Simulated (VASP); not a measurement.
## Cu(111) in VASP

Aim: model Cu(111) by a slab and find how far its highest filled level lies below the vacuum.

Program: VASP 6.6.1. Level of theory: PBE; plane waves and PAW (Cu). Results are calculated unless marked as measured.

Most raw output is cut from this account.

### Step 1. Set-up

The cell holds 7 atoms: 7 Cu. Its edges and angles: a = 2.553 Å, b = 2.553 Å, c = 30.505 Å, α = 90.0°, β = 90.0°, γ = 60.0°. Vacuum lies along c.

As a file:

```
Cu
1.0
     2.55266    0.00000    0.00000
     1.27633    2.21066    0.00000
     0.00000    0.00000   30.50541
Cu
7
Direct
  0.00000 0.00000 0.29503
  0.33333 0.33333 0.36335
  0.66667 0.66667 0.43168
  0.00000 0.00000 0.50000
  0.33333 0.33333 0.56832
  0.66667 0.66667 0.63665
  0.00000 0.00000 0.70497
```

### Step 2. Vacuum level and density of states

A static run writes the electrostatic potential without exchange and correlation (LVHAR), which is flat in the vacuum and gives the level to count from. The dipole correction cancels the field that unlike faces would set up across the vacuum.

Input file INCAR:

```
SYSTEM = Cu
PREC = Normal
ENCUT = 300
EDIFF = 1E-06
NELM = 120
ISMEAR = -1
SIGMA = 0.1
LREAL = .FALSE.
ALGO = Fast
GGA = PE
NBANDS = 58
LASPH = .TRUE.
LORBIT = 11
LWAVE = .FALSE.
LCHARG = .TRUE.
IDIPOL = 3
LDIPOL = .TRUE.
DIPOL = 0.5 0.5 0.5
LVHAR = .TRUE.
LVACPOTAV = .TRUE.
LELF = .TRUE.
NEDOS = 1500
```

Input file POSCAR:

```
Cu
1.0
    2.5526554801      0.0000000000      0.0000000000
    1.2763277400      2.2106644929      0.0000000000
    0.0000000000      0.0000000000     30.5054068306
Cu
7
Direct
    0.0000000000      0.0000000000      0.2950296664
    0.3333333333      0.3333333333      0.3633531109
    0.6666666667      0.6666666667      0.4316765555
    0.0000000000      0.0000000000      0.5000000000
    0.3333333333      0.3333333333      0.5683234445
    0.6666666667      0.6666666667      0.6366468891
    0.0000000000      0.0000000000      0.7049703336
```

Input file KPOINTS:

```
Automatic mesh
0
Gamma
18 18 1
0 0 0
```

Input file KPOINTS_OPT:

```
Line mode
14
Line-mode
Reciprocal
  0.00000000   0.00000000   0.00000000 GAMMA
  0.00000000  -0.50000000   0.00000000 M

  0.00000000  -0.50000000   0.00000000 M
  0.33333333  -0.33333333   0.00000000 K

  0.33333333  -0.33333333   0.00000000 K
  0.00000000   0.00000000   0.00000000 GAMMA
```

Potentials, in the order of the species: Cu (PBE family, release 64).

Run with:

```bash
$ mpirun -np 2 vasp_std
```

The job ended after 3.3 min (2 MPI ranks of AMD EPYC 7R43, shared host; peak memory 0.36 GiB; 6.6 min of CPU time).

This run has no spin polarisation. Its electron count is odd, so without a moment it is a metal by construction.

Numbers from this step:

```
electronic cycles                               : 23
electrons                                       : 77
free energy (TOTEN)                             : -25.21 eV
energy at zero smearing                         : -25.17 eV
Fermi energy                                    : 1.196 eV
labelled metallic, from the levels on this mesh : yes
DOS at the Fermi level                          : 2.453 states/eV/cell
dipole moment                                   : 0, 0, 0 e·Å
vacuum levels                                   : 5.985, 5.985 eV
work functions of the upper and lower face      : 4.789, 4.789 eV
```

Electronic bands along the path, in eV, zero at the Fermi level; # counts the bands kept:

| point | #35 | #36 | #37 | #38 | #39 | #40 | #41 | #42 |
| --- | --- | --- | --- | --- | --- | --- | --- | --- |
| Γ | -2.00 | -1.82 | -1.82 | -1.66 | -1.66 | -1.63 | -1.63 | -0.77 |
| 0.54 of the way | -1.90 | -1.81 | -1.66 | -1.60 | -1.54 | -0.74 | 0.44 | 1.98 |
| M | -1.36 | -0.59 | 0.08 | 0.64 | 1.01 | 1.26 | 1.48 | 1.53 |
| 0.46 of the way | -1.56 | 0.77 | 1.10 | 1.42 | 1.74 | 2.09 | 2.43 | 2.68 |
| K | -1.69 | 3.32 | 3.34 | 3.34 | 3.48 | 3.73 | 3.73 | 4.39 |
| 0.46 of the way | -1.67 | -1.63 | -1.56 | -1.48 | -1.07 | -0.19 | 1.08 | 2.68 |
| Γ | -2.00 | -1.82 | -1.82 | -1.66 | -1.66 | -1.63 | -1.63 | -0.77 |

The density of states has structure finer than the step of the table below, so its rows give means over 1 eV, whole bins alone (the curve runs from -10.6 to 7.91 eV). Peaks (eV: height): total -2.9: 27.5, -1.8: 29.8; Cu s -4.8: 0.879, 1.0: 0.301, 5.6: 0.530; Cu p -3.1: 0.694, 1.0: 0.728, 2.1: 0.702, 6.8: 0.662; Cu d -1.8: 28.9.

Means over bins of 0.081 eV. Table of density of states by energy, zero at the Fermi level; means over each step; values in states/eV/cell:

| energy (eV) | total | Cu s | Cu p | Cu d |
| --- | --- | --- | --- | --- |
| -10 | 0.00173 | 9.8e-4 | 1.9e-6 | 0 |
| -9 | 0.225 | 0.125 | 0.00654 | 2.5e-4 |
| -8 | 0.590 | 0.303 | 0.0384 | 0.00741 |
| -7 | 0.934 | 0.421 | 0.0949 | 0.0449 |
| -6 | 1.52 | 0.541 | 0.182 | 0.245 |
| -5 | 5.11 | 0.796 | 0.335 | 2.82 |
| -4 | 13.6 | 0.350 | 0.500 | 11.1 |
| -3 | 23.5 | 0.169 | 0.623 | 21.1 |
| -2 | 25.8 | 0.128 | 0.276 | 24.6 |
| -1 | 4.79 | 0.203 | 0.255 | 3.95 |
| 0 | 2.25 | 0.241 | 0.441 | 1.01 |
| 1 | 2.06 | 0.217 | 0.536 | 0.676 |
| 2 | 2.00 | 0.181 | 0.627 | 0.518 |
| 3 | 1.49 | 0.107 | 0.508 | 0.342 |
| 4 | 1.54 | 0.237 | 0.380 | 0.362 |
| 5 | 2.53 | 0.476 | 0.420 | 0.481 |
| 6 | 3.08 | 0.440 | 0.547 | 0.458 |
| 7 | 2.96 | 0.311 | 0.575 | 0.401 |

The planar average of the electrostatic potential oscillates, so the rows of the table below give means over windows of 2.07 Å about each position, cut where the curve ends. Its maxima inside the range that stand out by 2 % of the span (Å: eV): 10.0: 0.380, 12.1: 0.334, 14.2: 0.284, 16.3: 0.284, 18.4: 0.334, 20.5: 0.380. Its minima: 9.0: -15.0, 11.1: -15.2, 13.2: -15.2, 15.3: -15.2, 17.3: -15.2, 19.4: -15.2, 21.5: -15.0.

Zero at the Fermi level. The planar average of the electrostatic potential by height; means over each step:

| height (Å) | planar average of the electrostatic potential (eV) |
| --- | --- |
| 1.03 | 4.79 |
| 3.10 | 4.79 |
| 5.17 | 4.78 |
| 7.24 | 3.51 |
| 9.31 | -7.54 |
| 11.38 | -7.70 |
| 13.45 | -7.68 |
| 15.52 | -7.70 |
| 17.59 | -7.68 |
| 19.66 | -7.70 |
| 21.73 | -7.08 |
| 23.80 | 4.48 |
| 25.87 | 4.79 |
| 27.94 | 4.79 |
| 30.01 | 4.79 |

Density of states in the PAW spheres, an atom over height of the layer and energy from the Fermi level.

Ten even steps from '_' (0.03 states/eV) to '@' (4.50 states/eV), each cell a mean:
```
______________
______________
______________
______________
..............
##**++++++**##
@@##########@@
%%**######**%%
@@##########@@
****######****
--++++++++++--
::==========::
..----------..
__::::::::::__
__..........__
______________
______________
______________
______________
______________
______________
______________
```
Columns: height of the layer (Å) from 9 to 21.5; rows upwards: energy from the Fermi level (eV) from -7.9 to 0.5.

ELF in the ca plane at fractional y = 0.000, with atoms of Cu within 0.2 Å of it. It is the smooth field of the valence electrons, not physical close to the nuclei.

Values, 5 rows by 16 columns, each cell a mean:
```
0.23 0.23 0.23 0.24 0.10 0.12 0.25 0.23 0.23 0.24 0.16 0.07 0.14 0.17 0.01 0.00
0.19 0.21 0.20 0.21 0.20 0.20 0.20 0.20 0.21 0.20 0.21 0.19 0.17 0.10 0.05 0.00
0.19 0.21 0.19 0.20 0.23 0.23 0.19 0.20 0.21 0.19 0.23 0.24 0.21 0.18 0.01 0.00
0.20 0.22 0.20 0.22 0.16 0.18 0.22 0.20 0.21 0.21 0.19 0.15 0.15 0.06 0.01 0.00
0.27 0.24 0.25 0.26 0.08 0.10 0.27 0.25 0.24 0.27 0.14 0.04 0.15 0.15 0.00 0.00
```
Columns run along c (16.0 Å, from fractional 0.34 to 0.87 of the cell), rows up along a (2.6 Å). Atoms in or near the plane, at fractional coordinates: Cu at (0.50, 0.00), Cu at (0.70, 0.00).

Valence density in the ca plane at fractional y = 0.000, with atoms of Cu within 0.2 Å of it. It is the smooth field of the valence electrons, not physical close to the nuclei.

Ten steps, logarithmic in the rise over the least value, from '0' (0 e/Å³) to '9' (15 e/Å³), each cell a mean:
```
12211112222379852222111112223699621000000000
22221122222256632222211222222466410000000000
23322223322223322233322233222233210000000000
23432234422122211234322234321222110000000000
23332223322122221234322233321222210000000000
22221122222245432222221222222355310000000000
22211112222368852222211122222688621000000000
11111111112489962211111111123799721000000000
```
Columns run along c (16.0 Å, from fractional 0.34 to 0.87 of the cell), rows up along a (2.6 Å). Atoms in or near the plane, at fractional coordinates: Cu at (0.50, 0.00), Cu at (0.70, 0.00).

Electrostatic potential energy in the ca plane at fractional y = 0.000, with atoms of Cu within 0.2 Å of it. With pseudopotentials it is smooth inside the atoms' cores, unlike the true potential.

Ten even steps from '0' (-42 eV) to '9' (6 eV), each cell a mean:
```
99999999999510038999999999997200279999999999
88889988889742258988899988898522489999999999
86578976679876789865689865789866899999999999
74468874479998899854588754689988999999999999
85468875579988889864688854689888899999999999
87789987789853478887899877898633689999999999
98899998899620048998999998997300379999999999
99999999999500027999999999996100169999999999
```
Columns run along c (16.0 Å, from fractional 0.34 to 0.87 of the cell; values clipped at the 3rd and 97th percentile), rows up along a (2.6 Å). Atoms in or near the plane, at fractional coordinates: Cu at (0.50, 0.00), Cu at (0.70, 0.00).

Only the dipole across the slab is computed (IDIPOL = 3); zeros along the plane are no results.

The map of layer states is cut here 0.5 eV above the Fermi level, so it leaves out the states above that.

The vacuum level lies 4.79 eV above the Fermi level at the upper face; both faces agree, as the slab has next to no dipole.

The program found no field-free point at its default tolerance, and its printed vacuum level lies off the flat part of the planar average, by -0.02 eV at the upper face; the levels here are read from the flat part.

On this mesh the fine structure of the density of states is sampling noise, and high empty states may be cut by the number of bands.

### Step 3. Derived quantities

This step: slab, PBE; plane waves and PAW (VASP 6.6.1).

Derived from the runs above.

### Step 4. Slab, other settings: ALGO = "VeryFast"

This step: PBE; plane waves and PAW (Cu) (VASP 6.6.1).

The run is repeated with some settings moved, to see what they change.

Input file INCAR:

```
SYSTEM = Cu
PREC = Normal
ENCUT = 300
EDIFF = 1E-06
NELM = 120
ISMEAR = -1
SIGMA = 0.1
LREAL = .FALSE.
ALGO = VeryFast
GGA = PE
NBANDS = 47
LASPH = .TRUE.
LORBIT = 11
LWAVE = .FALSE.
LCHARG = .FALSE.
KPAR = 2
IDIPOL = 3
LDIPOL = .TRUE.
DIPOL = 0.5 0.5 0.5
LVHAR = .TRUE.
LVACPOTAV = .TRUE.
```

POSCAR is that of step 2.

KPOINTS is that of step 2.

Run with:

```bash
$ mpirun -np 2 vasp_std
```

It took 2.3 min on 2 MPI ranks; peak memory 0.35 GiB.

ALGO acts on the way to self-consistency or on speed; a fully converged result doesn't depend on them, though slow mixing can meet EDIFF with the stress still off.

Numbers from this step:

```yaml
electronic_cycles: 29
vacuum_levels: 5.969, 5.969 eV
work_functions_of_the_upper_and_lower_face: 4.773, 4.773 eV
```

Settings moved on purpose: ALGO = VeryFast.

Against the run that it repeats, NBANDS also differs.

The two runs compared:

| quantity | this run | the run it repeats | difference |
| --- | --- | --- | --- |
| energy at zero smearing (eV) | -25.175 | -25.175 | 3.6e-7 |
| free energy (TOTEN) (eV) | -25.214 | -25.214 | 3.2e-7 |
| electronic cycles | 29 | 23 | 6 |

The energy stays within 0.1 meV an atom.

### Step 5. Outcome

| Item | Value |
| --- | --- |
| work function of the slab | 4.79 eV |

**Reading.** The work function is 4.79 eV at both faces. No atom was relaxed. The cell in the plane was kept as given and was not relaxed here.

[Lines on the potential files, build, host, timing and source positions are cut from VASP's logs without a mark.]

[Logs are printed without paths, hosts, clocks, repeated set-up lines and the standing remarks that a program may print on its own settings, such as how far it seeks lower states.]

[Hosts, paths, dates, database ids (printed as entryN), source tags and the programs' standing remarks are cut or masked in the printed files.]

[In band tables of VASP the shares of atoms and orbitals are scaled to a sum of 1 inside the atoms' spheres.]

[Runs that stopped without an error message from VASP are left out.]
